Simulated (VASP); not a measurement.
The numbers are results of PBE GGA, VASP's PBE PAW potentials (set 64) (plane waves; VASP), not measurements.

A VASP calculation is set up with these files.

**INCAR**
```
LMAXMIX  =  4   # l cut-off of mixed one-centre charges
LCHARG  =  .FALSE.
ISMEAR  =  1
EDIFF  =  1E-6   # SCF stop (eV)
LASPH  =  .TRUE.   # aspherical one-centre terms
DIPOL  =  0.5 0.5 0.5
GGA  =  PE   # PBE
LREAL  =  .FALSE.   # projection in real space or not
LDIPOL  =  .TRUE.
LORBIT  =  11
PREC  =  Normal
ENCUT  =  400   # plane-wave cut-off (eV)
NELMIN  =  4
NELM  =  100   # most electronic steps
LVHAR  =  .TRUE.
SIGMA  =  0.1   # width (eV)
LWAVE  =  .FALSE.
SYSTEM  =  CoSi2(111) slab
ALGO  =  Normal
IDIPOL  =  3
```

File POSCAR:
```
CoSi2(111) slab
1
    3.7894947769     0.0000000000     0.0000000000
   -1.8947473885     3.2817987896     0.0000000000
    0.0000000000     0.0000000000    24.2799654857
Si Co
6 3
Direct
  0.6666670000   0.3333330000   0.3416551293
  0.3333330000   0.6666670000   0.4648588217
  0.0000000000   0.0000000000   0.4041844736
  1.0000000000   0.0000000000   0.5958155264
  0.6666670000   0.3333330000   0.5351411783
  0.3333330000   0.6666670000   0.6583448707
  0.3333330000   0.6666670000   0.3699675565
  1.0000000000   0.0000000000   0.5000000000
  0.6666670000   0.3333330000   0.6300324435
```

File KPOINTS:
```
K-points
0
G
 8 8 1
```

POTCAR, in this order: Si Co (PBE.64 set). Program: vasp_std. Read from the step before: WAVECAR.

The run wrote:

File OUTCAR:
```
 ion  position               nearest neighbor table
   1  0.667  0.333  0.342-   7 2.29   7 2.29   7 2.29   3 2.66   3 2.66   3 2.66
   2  0.333  0.667  0.465-   7 2.30   8 2.35   8 2.35   8 2.35   3 2.64   3 2.64   3 2.64   5 2.77
                             5 2.77   5 2.77
   3  0.000  0.000  0.404-   8 2.33   7 2.34   7 2.34   7 2.34   2 2.64   2 2.64   2 2.64   1 2.66
                             1 2.66   1 2.66
   4  0.000  0.000  0.596-   8 2.33   9 2.34   9 2.34   9 2.34   5 2.64   5 2.64   5 2.64   6 2.66
                             6 2.66   6 2.66
   5  0.667  0.333  0.535-   9 2.30   8 2.35   8 2.35   8 2.35   4 2.64   4 2.64   4 2.64   2 2.77
                             2 2.77   2 2.77
   6  0.333  0.667  0.658-   9 2.29   9 2.29   9 2.29   4 2.66   4 2.66   4 2.66
   7  0.333  0.667  0.370-   1 2.29   1 2.29   1 2.29   2 2.30   3 2.34   3 2.34   3 2.34
   8  0.000  0.000  0.500-   3 2.33   4 2.33   2 2.35   5 2.35   5 2.35   2 2.35   5 2.35   2 2.35
  LATTYP: Found a hexagonal cell.
 ALAT       =     3.7894947769
 C/A-ratio  =     6.4071774511
 Subroutine PRICEL returns:
 Original cell was already a primitive cell.
 Subroutine GETGRP returns: Found 12 space group operations
The static configuration has the point symmetry D_3d.
The dynamic configuration has the point symmetry D_3d.
 Subroutine INISYM returns: Found 12 space group operations
 Subroutine IBZKPT returns following result:
 Found     10 irreducible k-points:

 Following reciprocal coordinates:
            Coordinates               Weight
  0.000000  0.000000  0.000000      1.000000
  0.125000  0.000000  0.000000      6.000000
  0.250000  0.000000  0.000000      6.000000
  0.375000 -0.000000  0.000000      6.000000
  0.500000  0.000000  0.000000      3.000000
  0.125000  0.125000  0.000000      6.000000
  0.250000  0.125000  0.000000     12.000000
  0.375000  0.125000  0.000000     12.000000
  0.250000  0.250000  0.000000      6.000000
  0.375000  0.250000  0.000000      6.000000
   k-points           NKPTS =     10   k-points in BZ     NKDIM =     10   number of bands    NBANDS=     30
   number of dos      NEDOS =    301   number of ions     NIONS =      9
   total plane-waves  NPLWV =  48000
   dimension x,y,z NGX =    20 NGY =   20 NGZ =  120
   dimension x,y,z NGXF=    40 NGYF=   40 NGZF=  240
   ions per type =               6   3
   PREC   = normal    normal or accurate (medium, high low for compatibility)
   ISTART =      1    job   : 0-new  1-cont  2-samecut
   ICHARG =      0    charge: 1-file 2-atom 10-const
   ISPIN  =      1    spin polarized calculation?
   LNONCOLLINEAR =      F non collinear calculations
   LSORBIT =      F    spin-orbit coupling
   INIWAV =      1    electr: 0-lowe 1-rand  2-diag
   ENCUT  =  400.0 eV  29.40 Ry    5.42 a.u.   6.18  6.18 39.59*2*pi/ulx,y,z
   NELM   =    100;   NELMIN=  4; NELMDL=  0     # of ELM steps
   EDIFF  = 0.1E-05   stopping-criterion for ELM
   LREAL  =      F    real-space projection
   NLSPLINE    = F    spline interpolate recip. space projectors
   LMAXMIX     =    4 max onsite mixed and CHGCAR
   VOSKOWN=      0    Vosko Wilk Nusair interpolation
   EDIFFG = 0.1E-04   stopping-criterion for IOM
   NSW    =      0    number of steps for IOM
   NBLOCK =      1;   KBLOCK =      1    inner block; outer block
   IBRION =     -1    ionic relax: 0-MD 1-quasi-New 2-CG
   NFREE  =      0    steps in history (QN), initial steepest desc. (CG)
   ISIF   =      2    stress and relaxation
   ISYM   =      2    0-nonsym 1-usesym 2-fastsym
   TEIN   =    0.0    initial temperature
   TEBEG  =    0.0;   TEEND  =   0.0 temperature during run
   SMASS  =  -3.00    Nose mass-parameter (am)
   PSTRESS=    0.0 pullay stress
   NELECT =      51.0000    total number of electrons
   EFERMI =   0.00;   METHOD = LEGACY
   ISMEAR =     1;   SIGMA  =   0.10  broadening in eV -4-tet -1-fermi 0-gaus
   IALGO  =     38    algorithm
   LDIAG  =      T    sub-space diagonalisation (order eigenvalues)
   IMIX   =      4    mixing-type and parameters
     AMIX     =   0.40;   BMIX     =  1.00
...
```

OSZICAR:
```
       N       E                     dE             d eps       ncg     rms          rms(c)
DAV:   1    -0.554999781915E+02   -0.55500E+02   -0.28876E-04   960   0.332E-01    0.820E-02
DAV:   2    -0.555014364083E+02   -0.14582E-02   -0.81759E-03   962   0.186E+00    0.393E-01
DAV:   3    -0.554998869705E+02    0.15494E-02   -0.53960E-03   970   0.156E+00    0.188E-02
DAV:   4    -0.554999079283E+02   -0.20958E-04   -0.16344E-04   724   0.889E-02    0.253E-03
DAV:   5    -0.554999091675E+02   -0.12391E-05   -0.41790E-06   674   0.145E-02    0.173E-03
DAV:   6    -0.554999092274E+02   -0.59938E-07   -0.26606E-07   390   0.502E-03
   1 F= -.55499909E+02 E0= -.55501673E+02  d E =0.529277E-02
```

OUTCAR:
```
------------------------ aborting loop because EDIFF is reached ----------------------------------------
  FORCE on cell =-STRESS in cart. coord.  units (eV):
  Direction    XX          YY          ZZ          XY          YZ          ZX
  --------------------------------------------------------------------------------------
  Total       -3.7323629     -3.7323630     -0.0941882      0.0000000      0.0000000     -0.0000000
  in kB      -19.8040089    -19.8040095     -0.4997649      0.0000000      0.0000000     -0.0000000
  external PRESSURE =     -13.3692611 kB  Pullay stress =       0.0000000 kB
  volume of cell :      301.95
      direct lattice vectors                 reciprocal lattice vectors
     3.789494777  0.000000000  0.000000000     0.263887420  0.152355471  0.000000000
    -1.894747388  3.281798790  0.000000000     0.000000000  0.304710942  0.000000000
     0.000000000  0.000000000 24.279965486     0.000000000  0.000000000  0.041186220
 POSITION                                       TOTAL-FORCE (eV/Angst)
 -----------------------------------------------------------------------------------
      1.89475      1.09393      8.29537        -0.000000      0.000000      0.010207
     -0.00000      2.18787     11.28676        -0.000000      0.000000     -0.020987
      0.00000      0.00000      9.81359        -0.000000      0.000000      0.000137
      0.00000      0.00000     14.46638         0.000000      0.000000     -0.000137
      1.89475      1.09393     12.99321         0.000000     -0.000000      0.020987
     -0.00000      2.18787     15.98459         0.000000     -0.000000     -0.010207
     -0.00000      2.18787      8.98280        -0.000000     -0.000000     -0.014137
      0.00000      0.00000     12.13998         0.000000      0.000000     -0.000000
      1.89475      1.09393     15.29717         0.000000      0.000000      0.014137
 -----------------------------------------------------------------------------------
    total drift:                                0.000000      0.000000      0.000000
  FREE ENERGIE OF THE ION-ELECTRON SYSTEM (eV)
  ---------------------------------------------------
  free  energy   TOTEN  =       -55.4999092274 eV

  energy  without entropy=      -55.5052020001  energy(sigma->0) =      -55.50167348

 total charge

# of ion       s       p       d       tot
------------------------------------------
    1        0.816   0.783   0.000   1.599
    2        0.727   0.845   0.000   1.572
    3        0.721   0.868   0.000   1.589
    4        0.721   0.868   0.000   1.589
    5        0.727   0.845   0.000   1.572
    6        0.816   0.783   0.000   1.599
    7        0.526   0.621   7.545   8.692
    8        0.528   0.696   7.546   8.769
    9        0.526   0.621   7.545   8.692
--------------------------------------------------
tot          6.106   6.931  22.636  35.673
```
(Selected blocks of OUTCAR.)

The cell is a thin slab with vacuum, built from CoSi2 (fluorite): (111) face. The run is not spin-polarised, so no magnetic state was tried.
